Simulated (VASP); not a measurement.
VASP runs on AuAl₂ (fluorite) share one base input (PBE GGA, plane waves, VASP's PBE PAW potentials (set 64)) and change the settings named in each case.

### KPOINTS
```
Automatic mesh
0
Gamma
8 8 8
0 0 0
```

### INCAR
```
! general
SYSTEM  = AuAl2
PREC    = Accurate
ENCUT   = 400
LREAL   = .False.
LASPH   = .True.

! electronic loop
EDIFF   = 1E-6
NELM    = 100
ALGO    = Normal
LMAXMIX = 6

! smearing
ISMEAR  = 1
SIGMA   = 0.1

! functional
GGA     = PE

! ions
ISIF    = 2

! output
LWAVE   = .False.
LCHARG  = .False.
```

**POSCAR**
```
AuAl2
1
    0.0000000000     3.0155470000     3.0768290000
    3.0552330000     0.0000000000     3.0768290000
    3.0552330000     3.0155470000     0.0000000000
Al Au
2 1
Direct
  0.2500000000   0.2500000000   0.2500000000
  0.7500000000   0.7500000000   0.7500000000
 -0.0099650000   0.0099650000   0.0099650000
```

POTCAR, in this order: Al Au (PBE.64 set). Program: vasp_std.

| change | E(σ→0) (eV/atom) |
|---|---|
| base run | -4.0020 |
| ENCUT = 520, POTCAR Al_GW Au (PBE.64 set) | -4.0062 |
| ENCUT = 800, POTCAR Al_sv_GW Au (PBE.64 set) | -4.0150 |
| ENCUT = 520 | -4.0021 |
| ENCUT = 800 | -4.0021 |
 Energies of different potentials or functionals have different zeros. Unless said otherwise, spin-orbit coupling is left out, though it shifts the bands of the heavy elements here.

Left out are runs that ran out of time, are held back, or changed the cell or the kind of run, fixed moments of cells without a moment, rows past the twelfth, gaps on odd meshes, pressures of charged cells and columns that move by less than the noise.

The compound is AuAl2 in the fluorite structure. The cell was not relaxed at this level, it is distorted from the ideal structure. The electron count is odd and the run is not spin-polarised, which forces a metal.
